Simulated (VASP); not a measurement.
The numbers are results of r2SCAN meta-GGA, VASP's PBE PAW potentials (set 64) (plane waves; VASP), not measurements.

VASP input:

### KPOINTS
```
K-points
0
G
8 8 8
```

INCAR:
```
# general
SYSTEM   =  AuAl2
PREC     =  Accurate
ENCUT    =  480
LREAL    =  F
LASPH    =  T

# electronic loop
EDIFF    =  1E-6
NELM     =  100
ALGO     =  Normal
LMAXMIX  =  6
LMIXTAU  =  T

# smearing
ISMEAR   =  1
SIGMA    =  0.1

# functional
METAGGA  =  R2SCAN

# ions
IBRION   =  2
NSW      =  60
ISIF     =  3
EDIFFG   =  -0.02

# output
LWAVE    =  F
LCHARG   =  F
```

File POSCAR:
```
AuAl2
1
    0.0000000000     3.0000000000     3.0000000000
    3.0000000000     0.0000000000     3.0000000000
    3.0000000000     3.0000000000     0.0000000000
Al Au
2 1
Direct
  0.2500000000   0.2500000000   0.2500000000
  0.7500000000   0.7500000000   0.7500000000
  0.0000000000   0.0000000000   0.0000000000
```

POTCAR, in this order: Al Au (PBE.64 set). Program: vasp_std.

The resulting files:

### OSZICAR
```
       N       E                     dE             d eps       ncg     rms          rms(c)
DAV:   1     0.392735767079E+01    0.39274E+01   -0.69564E+03   704   0.114E+03
DAV:   2    -0.689454726904E+02   -0.72873E+02   -0.68314E+02   784   0.207E+02
DAV:   3    -0.708858531978E+02   -0.19404E+01   -0.19055E+01   872   0.336E+01
DAV:   4    -0.709019982938E+02   -0.16145E-01   -0.16144E-01   824   0.357E+00
DAV:   5    -0.709022823654E+02   -0.28407E-03   -0.28404E-03   864   0.495E-01    0.102E+01
DAV:   6    -0.655660369928E+02    0.53362E+01   -0.90035E+00   792   0.359E+01    0.554E+00
DAV:   7    -0.654779061875E+02    0.88131E-01   -0.63153E-01   748   0.886E+00    0.240E+00
DAV:   8    -0.655440525856E+02   -0.66146E-01   -0.12811E-01   740   0.266E+00    0.584E-01
DAV:   9    -0.655227031837E+02    0.21349E-01   -0.49185E-02   724   0.185E+00    0.192E-01
DAV:  10    -0.655532737223E+02   -0.30571E-01   -0.17279E-02   704   0.114E+00    0.137E-01
DAV:  11    -0.655529303193E+02    0.34340E-03   -0.81997E-04   828   0.315E-01    0.605E-02
DAV:  12    -0.655533911489E+02   -0.46083E-03   -0.77748E-04   712   0.319E-01    0.126E-02
DAV:  13    -0.655533615966E+02    0.29552E-04   -0.17600E-04   732   0.164E-01    0.960E-03
DAV:  14    -0.655533560523E+02    0.55443E-05   -0.25401E-06   804   0.186E-02    0.637E-03
DAV:  15    -0.655533552140E+02    0.83833E-06   -0.84746E-07   440   0.988E-03
   1 F= -.65553355E+02 E0= -.65553195E+02  d E =-.655534E+02
```

**OUTCAR**
```
------------------------ aborting loop because EDIFF is reached ----------------------------------------
  FORCE on cell =-STRESS in cart. coord.  units (eV):
  Direction    XX          YY          ZZ          XY          YZ          ZX
  --------------------------------------------------------------------------------------
  Total        0.0228070      0.0228070      0.0228070     -0.0000000     -0.0000000      0.0000000
  in kB        0.6766839      0.6766839      0.6766839     -0.0000000     -0.0000000      0.0000000
  external PRESSURE =       0.6766839 kB  Pullay stress =       0.0000000 kB
  volume of cell :       54.00
      direct lattice vectors                 reciprocal lattice vectors
     0.000000000  3.000000000  3.000000000    -0.166666667  0.166666667  0.166666667
     3.000000000  0.000000000  3.000000000     0.166666667 -0.166666667  0.166666667
     3.000000000  3.000000000  0.000000000     0.166666667  0.166666667 -0.166666667
 POSITION                                       TOTAL-FORCE (eV/Angst)
 -----------------------------------------------------------------------------------
      1.50000      1.50000      1.50000         0.000000     -0.000000     -0.000000
      4.50000      4.50000      4.50000        -0.000000      0.000000     -0.000000
      0.00000      0.00000      0.00000         0.000000     -0.000000      0.000000
 -----------------------------------------------------------------------------------
    total drift:                                0.000000     -0.000000     -0.000000
  FREE ENERGIE OF THE ION-ELECTRON SYSTEM (eV)
  ---------------------------------------------------
  free  energy   TOTEN  =       -65.5533552140 eV

  energy  without entropy=      -65.5528750666  energy(sigma->0) =      -65.55319516

 reached required accuracy - stopping structural energy minimisation
```
(Selected blocks of OUTCAR.)

### OUTCAR
```
 val. band max:        7.6199075156   @ k =   0.3750   0.1250   0.0000

 cond. band min:       7.7586291854   @ k =   0.3750   0.1250   0.0000


 Fermi energy:         7.7260721612

 k-point     1 :       0.0000    0.0000    0.0000
  band No.  band energies     occupation
      1      -3.3864      2.00000
      2       0.7631      2.00000
      3       0.7631      2.00000
      4       0.7631      2.00000
      5       1.7651      2.00000
      6       1.7651      2.00000
      7      10.6137      0.00000
      8      10.7594      0.00000
      9      10.7594      0.00000
     10      10.7594      0.00000
     11      11.8960      0.00000
     12      11.8960      0.00000

 k-point     2 :       0.1250    0.0000    0.0000
  band No.  band energies     occupation
      1      -3.1710      2.00000
      2       0.7010      2.00000
      3       0.8169      2.00000
      4       0.8169      2.00000
      5       1.7557      2.00000
      6       1.7557      2.00000
      7       8.3465     -0.00000
      8      10.0566      0.00000
      9      10.0566      0.00000
     10      10.7645      0.00000
     11      12.6095      0.00000
     12      12.6095      0.00000

 k-point     3 :       0.2500    0.0000    0.0000
  band No.  band energies     occupation
      1      -2.5557      2.00000
      2       0.5836      2.00000
      3       0.9302      2.00000
      4       0.9302      2.00000
      5       1.7666      2.00000
      6       1.7666      2.00000
      7       5.6191      2.00000
      8       9.0945     -0.00000
      9       9.0945     -0.00000
     10      11.0419      0.00000
     11      12.3819      0.00000
     12      12.3819      0.00000

 k-point     4 :       0.3750    0.0000    0.0000
  band No.  band energies     occupation
      1      -1.7081      2.00000
      2       0.6148      2.00000
      3       1.0041      2.00000
      4       1.0041      2.00000
      5       1.8460      2.00000
      6       1.8460      2.00000
...
```

Unless said otherwise, spin-orbit coupling is left out, though it shifts the bands of the heavy elements here.

The compound is AuAl2 in the fluorite structure. The start is a generated cell with a cubic lattice constant of 6 Å, not the result of an earlier relaxation. The relaxation stopped at its first step, with the cell unchanged and a small pressure left, so 6 Å is not a refined equilibrium value. The electron count is odd and the run is not spin-polarised, which forces a metal.
